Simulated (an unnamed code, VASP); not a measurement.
# PbO2: VASP beside the unnamed code

Aim: how closely do two programs agree when they are given the same cell, functional and k mesh? Of the first pair: The structure shown is the start of the unnamed-code relaxation below; VASP solves that cell, so the two are compared at the walk's first step.

Method: plane waves, with VASP 6.6.1 beside it; PBE, in the unnamed code.

### Step 1. Starting point

The cell holds 3 atoms: 1 Pb and 2 O. Cell: a = 3.272 Å, b = 3.272 Å, c = 28.700 Å, α = 90.0°, β = 90.0°, γ = 120.0°. It derives from PbO2. Vacuum lies along c.

### Step 2. The unnamed code: relaxation, PBE

The unnamed code runs on its default PAW (the set named soft_2) files.

The two programs are compared at the cell with which this relaxation starts, whose forces are those of its first step.

File input.yaml:

```yaml
crystal:
  lattice:
    - [3.2725003306, 0.0, 0.0]
    - [-1.6362501653, 2.8340684201, 0.0]
    - [0.0, 0.0, 28.7]
  atoms:
    - { symbol: Pb, position: [0.3333333333, 0.6666666667, 0.3484320557] }
    - { symbol: O, position: [0.709447411, 0.3761140777, 0.3933859536] }
    - { symbol: O, position: [0.6238859223, 0.290552589, 0.3034781579] }
  periodic: [true, true, false]
kpoints:
  mp_grid: { grid: [18, 18, 1] }
hamiltonian:
  xc: pbe
scf:
  occupations: { method: methfessel_paxton, width: 0.15 }
output:
  forces: true
  stress: true
  eigenvalues: true
  write_density: true
  write_potential: true
  elf: true
  volumetric_format: npy
relax:
  adjacent_minimum: "off"
  f_tol: 0.002
  max_steps: 120
  cell: { stress_2d_tol: 0.005 }
```

The run is started by

```console
> dft run input.yaml --threads 8 --pin off --max-ram 14336MiB --backend cpu --events-out ev --progress --plain --runs-dir out
```

Numbers of over 12 decimals in the logs are rounded to 6 here.

Log:

```text
Engine: dft, aarch64-unknown-linux-gnu
Pseudopotentials: kind: paw
Pseudopotential: Pb, paw, valence charge 14, recommended cutoff 420 eV (normal), Pb.paw
Pseudopotential: O, paw, valence charge 6, recommended cutoff 420 eV (normal), O.paw
Functional definition: PBE
  parameter kappa = 0.804
  parameter beta = 0.066725
  exchange = pbe_x(kappa = kappa, mu = beta*pi^2/3)
  correlation = pbe_c(beta = beta)
Crystal: 3 atoms, lattice volume = 266.178 Å³
Basis set: ecut = 420 eV, 5303 PW (Γ), exchange–correlation on 48×48×384 points (8 copies of the dense FFT grid, shifted against one another)
Bands: 17, of which v1, the nominal top of the filled ones, is band 13 counted from 1 (12 counted from 0)
Symmetry: 2 space group operations
Space group: C2 (ITA 5), of the structure as read, at distance tolerance 6.4e-5 Å
k-points: 91 of 324 (time reversal used)
Non-local potential: Pb, projectors of the file, l = 0: 2, l = 1: 2, l = 2: 2, l = 3: 2
Non-local potential: O, projectors of the file, l = 0: 2, l = 1: 2, l = 2: 1
PAW form: soft (Blöchl's): semilocal exchange-correlation on the pseudo side does not see the compensation charge
PAW one-centre angular grid: Pb, 590 points (default); XC on 64 Gauss nodes
PAW one-centre angular grid: O, 110 points (default); XC on 64 Gauss nodes
Initial density: superposition of atomic densities (neutral atoms: chi_scale 0, normalization atom), corrected by the library's trained network
Initial wavefunctions: pseudopotential atomic-orbital guess
Functional: x = pbe(κ = 0.804, μ = 0.219515), c = pbe(β = 0.066725)
SCF iter   1: F=—  HF=-13037.349002 eV  |F-HF|=—  |Δ(HF+E_count)|=         —  Δρ=3.09e-3  dr2=1.42e-2  ethr=1.77e-3  ⟨swp⟩=12.8  Hψ=15431  notcnv=0
preconditioner: auto → LDOS  [insulator: Δε(μ)=0.205 eV  Ē_g=15.878 eV  σ=0.150 eV  W_gap=0.89  n_scr=16 (ndim 8)  ℏωp=11.6 eV  f_vac=0.809  D(μ)=1.35/eV (n_scr^D=8)  ε∞_Penn≈1.5  β→1.0]
SCF iter   2: F=—  HF=-13037.344966 eV  |F-HF|=—  |Δ(HF+E_count)|=   4.04e-3  S|Δr|=    0.00e0  Δρ=1.02e-3  dr2=1.35e-3  ethr=5.45e-5  ⟨swp⟩=3.6  Hψ=4794  notcnv=0
SCF iter   3: F=—  HF=-13037.344790 eV  |F-HF|=—  |Δ(HF+E_count)|=   1.75e-4  S|Δr|=    0.00e0  Δρ=1.87e-4  dr2=7.38e-5  ethr=5.20e-6  ⟨swp⟩=3.1  Hψ=3636  notcnv=0
SCF iter   4: F=—  HF=-13037.344799 eV  |F-HF|=—  |Δ(HF+E_count)|=   8.66e-6  S|Δr|=    0.00e0  Δρ=3.46e-5  dr2=2.77e-6  ethr=2.84e-7  ⟨swp⟩=3.5  Hψ=3880  notcnv=0
SCF iter   5: F=—  HF=-13037.344805 eV  |F-HF|=—  |Δ(HF+E_count)|=   5.51e-6  S|Δr|=    0.00e0  Δρ=1.25e-5  dr2=3.38e-7  ethr=1.06e-8  ⟨swp⟩=3.4  Hψ=3846  notcnv=0
iter 6 did not close the SCF: its close was put off until two iterations running show no level that it waits for move by more than its bar (scf_convergence_deferred on its scf_iter line)
SCF iter   6: F=-13037.344806 eV  HF=-13037.344806 eV  |F-HF|=5.51e-7  |Δ(HF+E_count)|=   9.07e-7  S|Δr|=    0.00e0  Δρ=4.06e-6  dr2=4.46e-8  ethr=3.85e-10  ⟨swp⟩=25.2  Hψ=20787  notcnv=0
SCF iter   7: F=-13037.344806 eV  HF=-13037.344806 eV  |F-HF|=9.13e-8  |Δ(HF+E_count)|=   4.77e-7  S|Δr|=    0.00e0  Δρ=1.82e-6  dr2=8.60e-9  ethr=1.72e-10  ⟨swp⟩=13.3  Hψ=15595  notcnv=0
SCF 1 converged in 7 iterations: F = -13037.344806 eV  dr2 = 8.60e-9
  greatest PAW one-centre occupation: 0.985 electrons in one spin orbital (limit 2), on the Pb atom at site 0 (counted from 0), in its partial waves of l = 2
relax step   1: F+E_penalty+E_count = -13037.34480610 eV  Δ(F+E_penalty+E_count) = +0.000e0 eV  max|allowed force component| = 1.629e-1 eV/Å  Δτ_max = 0.0000 Å  P = +0.599 N/m  Ω = 266.178 Å³  fix = [c, alpha, beta]  reactions: c +0.000 N/m; alpha -0.000, beta -0.000 N/m/rad  (7 SCF iters, dr2 threshold 1.00e-7 eV, accepted)
[...]
relax step  42: F+E_penalty+E_count = -13037.70619282 eV  Δ(F+E_penalty+E_count) = +6.977e-6 eV  max|allowed force component| = 6.805e-4 eV/Å  Δτ_max = 0.0009 Å  P = -0.000 N/m  Ω = 345.685 Å³  energy of the carried Pulay correction = -1.529e-4 eV  fix = [c, alpha, beta]  reactions: c -0.000 N/m; alpha +0.000, beta +0.000 N/m/rad  (6 SCF iters, dr2 threshold 3.91e-10 eV, accepted)
[...]
relax step  43: F+E_penalty+E_count = -13037.70634194 eV  Δ(F+E_penalty+E_count) = -1.491e-4 eV  max|allowed force component| = 6.771e-4 eV/Å  Δτ_max = 0.0000 Å  P = +0.001 N/m  Ω = 345.685 Å³  fix = [c, alpha, beta]  reactions: c -0.000 N/m; alpha -0.000, beta -0.000 N/m/rad  stress off target by 3.67e-3 N/m on what of the cell is left free  SCF on the basis re-selected at this cell (its energy is not comparable with the rows above)  (7 SCF iters)
basis re-selected at this cell: Δ(F+E_penalty+E_count) = -1.491e-4 eV, ΔP = +0.001 N/m vs the last step (what re-selecting the basis moved, of the pressure what is left beyond the Pulay correction that the steps carried, after the strain that the cell walked since its last selection, with what the two solves' SCF thresholds leave and, on support functions, any second-order correction that the steps lacked; it is no m [...]
WARN: The output density's exchange-correlation potential varies sharply where the density is thin. Do not read a vacuum level from v_tot or v_xc, or from such a field of the output density. On a cell that repeats whose density bears no net charge and no dipole along the vacuum's axis use v_es (v_loc + v_h of the components); under efield.dipole_correction with no amplitude use v_es + v_field, which holds any externa [...]
SCF converged after 7 iterations
Stability not checked: this state was not tested for a lower state beside it, because cold or Methfessel-Paxton smearing, or corrected tetrahedra, fill the levels in a way that the test cannot read (fill_not_monotonic; see scf.lower_state_search)
Free energy (F): -13037.706342 eV
Harris-Foulkes:  -13037.706342 eV  (|F-HF|=8.37e-11)
Internal energy: -13037.706342 eV  (E = F + TS)
E sigma→0 (E₀):  -13037.706342 eV
Entropy (-TS):   0.000000 eV (0.000 meV/atom)
Fermi energy:    -7.348803 eV
Step filling:    the computed levels leave a gap of 1.0586 eV = 7.1 smearing widths at the electron count; against every level under it full and every level over it empty, smearing changes F+E_penalty+E_count by +2.10e-6 meV and its σ→0 estimate by -1.24e-5 meV
--- Per-component energies (eV) ---
  E_band       = -447.267442
  E_kinetic    = 635.352661
  E_local      = -32983.709777  (includes V_loc(G=0)·N_el)
  E_nonlocal   = 450.407006
  E_hartree    = 16092.249841
  E_xc         = -362.729514
  E_vxc        = -313.873180  (∫ρ·V_xc dr)
  E_paw        = -10730.235810  (= ΣΔE_a)
  E_vpaw       = -419.948597  (= ΣTr[D̂ρ^β])
  E_aug_tail   = 0.004763  (compensation charges beyond the density's cutoff)
  E_ewald      = 13860.954488
  E_smearing   = 0.000000  (= −TS)
  E_closure    = -0.000000  (closes the sum)
  Σ components = -13037.706342   (vs F -13037.706342, Δ=0.00e0)
--- Forces (eV/Å), atoms counted from 1 ---
  atom   1  Pb     0.00029826    -0.00017220    -0.00000000
  atom   2  O     -0.00049033    -0.00050485    -0.00029439
  atom   3  O      0.00019205     0.00067706     0.00029439
  max |Σ_I F_I| component: 1.88e-8 eV/Å
--- 2D stress c σ (N/m, compression-positive) ---
       -0.000720       0.002532      -0.000000
        0.002532       0.002204      -0.000000
       -0.000000      -0.000000       0.000000
  P = ½ c Tr σ = 0.0007 N/m
--- Band table (eV; the first three rows and the last of 91) ---
  k-point 0: bands = [... 9 lower, -9.5764, -8.2991, -8.1660, -7.8915, -6.8329, -3.1352, -0.3122, -0.1237]
  k-point 1: bands = [... 9 lower, -9.6059, -8.3038, -8.1700, -7.9122, -6.7729, -3.0579, -0.2854, -0.0861]
  k-point 2: bands = [... 9 lower, -9.6608, -8.3354, -8.1761, -7.9535, -6.6214, -2.8398, -0.2182, 0.0250]
  k-point 90: bands = [... 9 lower, -9.8286, -9.2550, -8.8765, -8.4336, -3.9806, -1.6603, -1.3652, 1.9205]
--- Relaxed structure (34 steps of the walk, 33 accepted, 9 SCFs on fresh bases) ---
  F+E_penalty+E_count = -13037.70634194 eV   max|allowed force component| = 6.771e-4 eV/Å   (the final SCF, on the basis selected at the relaxed cell)
  cell:  # Å, volume = 345.6848 Å³
    - [3.488254, 0.492171, 0]
    - [-1.317895, 3.267002, 0]
    - [0, 0, 28.7]
  atoms:
    - { symbol: Pb, position: [0.388923, 0.611077, 0.348432] }
    - { symbol: O, position: [0.888956, 0.611212, 0.388729] }
    - { symbol: O, position: [0.388788, 0.111044, 0.308135] }
```

The job ended after 5 min (8 threads of Arm Neoverse V2, shared host).

### Step 3. VASP: single point, PBE, start cell, pair 1

The same cell, functional, mesh and smearing now go to VASP, with its own data sets.

Lines of VASP's logs that name or quote its potential files are left out.

File INCAR:

```
SYSTEM = PbO2
PREC = Accurate
ENCUT = 520
EDIFF = 1E-06
NELM = 120
ISMEAR = 1
SIGMA = 0.15
LREAL = .FALSE.
ALGO = Normal
GGA = PE
NBANDS = 19
LORBIT = 11
LWAVE = .FALSE.
LCHARG = .FALSE.
ISIF = 2
LDIPOL = .TRUE.
IDIPOL = 3
DIPOL = 0.5 0.5 0.348
LVHAR = .TRUE.
LASPH = .TRUE.
GGA_COMPAT = .FALSE.
EFERMI = MIDGAP
NELMDL = -8
KPAR = 2
```

File POSCAR:

```
PbO2
1.0
    3.2725000000      0.0000000000      0.0000000000
   -1.6362500000      2.8340680000      0.0000000000
    0.0000000000      0.0000000000     28.7000000000
Pb O
1 2
Direct
    0.3333333921      0.6666667843      0.3484320557
    0.7094474358      0.3761141229      0.3933859582
    0.6238859564      0.2905526614      0.3034781533
```

File KPOINTS:

```
Automatic mesh
0
Gamma
18 18 1
0 0 0
```

Potentials, in the order of the species: Pb_d and O (PBE family, release 64).

The run is started by

```console
> mpirun -np 2 vasp_std
```

Log:

```text
[banner, memory and clock lines left out]
running    2 mpi-ranks, on    1 nodes
 distrk:  each k-point on    1 cores,    2 groups
 distr:  one band on    1 cores,    1 groups

 POSCAR found type information on POSCAR PbO
 POSCAR found :  2 types and       3 ions
 LDA part: xc-table for (Slater+PW92), standard interpolation
 POSCAR, INCAR and KPOINTS ok, starting setup
 FFT: planning ... GRIDC
 FFT: planning ... GRID_SOFT
 FFT: planning ... GRID
 WAVECAR not read
 entering main loop
       N       E                     dE             d eps       ncg     rms          rms(c)
DAV:   1     0.272532895259E+03    0.27253E+03   -0.10628E+04  3690   0.105E+03
DAV:   2     0.211445502428E+02   -0.25139E+03   -0.24299E+03  4786   0.291E+02
DAV:   3    -0.158403654108E+02   -0.36985E+02   -0.36200E+02  4225   0.132E+02
DAV:   4    -0.172325531019E+02   -0.13922E+01   -0.13834E+01  4850   0.359E+01
DAV:   5    -0.172594402131E+02   -0.26887E-01   -0.26771E-01  4424   0.457E+00
DAV:   6    -0.172555908407E+02    0.38494E-02   -0.10927E-02  5151   0.102E+00
DAV:   7    -0.172556194499E+02   -0.28609E-04   -0.28608E-04  4674   0.107E-01
DAV:   8    -0.172556204448E+02   -0.99492E-06   -0.99622E-06  4414   0.183E-02    0.915E+00
DAV:   9    -0.146475624139E+02    0.26081E+01   -0.15332E+01  5500   0.452E+01    0.365E+00
DAV:  10    -0.145758762543E+02    0.71686E-01   -0.90550E-01  3818   0.103E+01    0.198E+00
DAV:  11    -0.145579809962E+02    0.17895E-01   -0.34002E-01  4616   0.502E+00    0.758E-01
DAV:  12    -0.145483977892E+02    0.95832E-02   -0.37469E-02  5326   0.240E+00    0.218E-01
DAV:  13    -0.145495380395E+02   -0.11403E-02   -0.74470E-03  4320   0.608E-01    0.747E-02
DAV:  14    -0.145496321883E+02   -0.94149E-04   -0.26472E-04  4407   0.140E-01    0.322E-02
DAV:  15    -0.145497606320E+02   -0.12844E-03   -0.71316E-05  4774   0.659E-02    0.128E-02
DAV:  16    -0.145498742457E+02   -0.11361E-03   -0.28292E-05  4596   0.305E-02    0.440E-03
DAV:  17    -0.145500164382E+02   -0.14219E-03   -0.37519E-05  4493   0.330E-02    0.876E-03
DAV:  18    -0.145500496553E+02   -0.33217E-04   -0.84704E-06  3922   0.351E-02    0.187E-03
DAV:  19    -0.145500582282E+02   -0.85729E-05   -0.96868E-07  3798   0.730E-03    0.123E-03
DAV:  20    -0.145500627845E+02   -0.45563E-05   -0.27068E-07  3625   0.325E-03    0.411E-04
DAV:  21    -0.145500643912E+02   -0.16067E-05   -0.78699E-08  3692   0.191E-03    0.172E-04
DAV:  22    -0.145500648158E+02   -0.42459E-06   -0.36944E-08  3558   0.136E-03
   1 F= -.14550065E+02 E0= -.14552285E+02  d E =0.665979E-02
```

(Continued in part 2 of 2.)

[Lines on the potential files, build, host, timing and source positions are cut from VASP's logs without a mark.]

[Logs are printed without paths, hosts, clocks, repeated set-up lines and the standing remarks that a program may print on its own settings, such as how far it seeks lower states.]

[Hosts, paths, dates, database ids (printed as entryN), source tags and the programs' standing remarks are cut or masked in the printed files.]

[VASP runs that did not converge can be left out without a line of their own.]
